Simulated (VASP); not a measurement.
Here is the system:

```
CELL_PARAMETERS angstrom
      0.00000     2.84804     2.78242
      2.84555     0.00000     2.78242
      2.84555     2.84804     0.00000
ATOMIC_POSITIONS crystal
  Ag 0.00000 0.00000 0.00000
  Cl 0.49420 0.50580 0.50580
```

Level of theory: PBE GGA, VASP's PBE PAW potentials (set 64) (plane waves; VASP 6.6.1). Settings: 400 eV cut-off, 7×7×7 Γ-centred mesh, Gaussian smearing of 0.050 eV, potentials Ag Cl.

**Question.** Give the stress tensor in GPa (positive for a compressed cell).

**Answer.** 
```
-1.10   0.00   0.00
 0.00  -1.15   0.00
 0.00   0.00  -0.91
```
The pressure is its mean diagonal, -1.05 GPa.

The compound is AgCl in the rock salt structure. The cell was not relaxed at this level, atoms are displaced from their ideal sites.
